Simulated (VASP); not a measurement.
Crystal: BeCdO2.

```xyz
4
Lattice="2.8629 0.0000 0.0000 0.0000 2.8629 0.0000 0.0000 0.0000 6.1132" Properties=species:S:1:pos:R:3 pbc="T T T"
Be    0.0000    0.0000    3.0566
Cd    0.0000    0.0000    0.0000
O     1.4315    1.4315    1.3143
O     1.4315    1.4315    4.7988
```

The cell was built by a generator and needn't be a form met in nature.

| Property | Result |
| --- | --- |
| Program | VASP 6.6.1 |
| Task | relaxation of cell and atoms |
| Functional | PBE |
| Potentials or basis | VASP PAW PBE potentials, release 64 (Be, Cd, O) |
| Cutoff | 520 eV |
| k mesh | 5 × 5 × 3 |
| Occupations | gaussian, width 0.15 eV |
| Spin | no spin polarisation |

At the start: pressure -9.7 GPa; volume 12.53 Å³/atom.

Question: Where does the relaxation end?

Answer: Over 9 steps the energy falls by 550.9 meV/atom and the volume is 9.87 Å³/atom (-21.2 %); space group P4/mmm (No. 123, to 0.05 Å).

The path:
```tsv
step	energy change (eV)	largest force (eV/Å)	pressure (GPa)	volume (Å³)
1	0.0000	2.8376	-9.66	50.11
2	-1.2207	2.7354	-6.89	44.74
3	-1.3889	0.3860	11.92	37.91
4	-1.6191	2.1533	0.99	41.08
5	-1.6380	1.8799	2.62	40.28
6	-2.0576	1.0440	2.91	38.90
7	-2.0662	0.6654	2.52	39.07
8	-2.1554	0.3444	-1.00	39.72
9	-2.2038	0.0177	-0.03	39.50
```

Final structure:
```
Be Cd O
1.0
     2.67627    0.00000    0.00000
     0.00000    2.67627    0.00000
     0.00000    0.00000    5.51463
Be Cd O
1 1 2
Direct
  0.00000 0.00000 0.50000
  0.00000 0.00000 0.00000
  0.50000 0.50000 0.28734
  0.50000 0.50000 0.71266
```

Caveat: the k mesh is coarse (spacing up to 0.44 Å⁻¹), so the values aren't converged; the volume moved by over 15 % at a fixed basis, so the end points are rough; the relaxation stopped at a loose force limit of 0.08 eV/Å, so its end isn't a converged minimum.

The PBE cell relaxation behind this (4 atoms in its input) took 16 s of wall time on one MPI rank of Intel Xeon 6975P-C (Granite Rapids). The command was `mpirun -np 1 vasp_std > vasp.out`. The host was shared, so the time is rough.
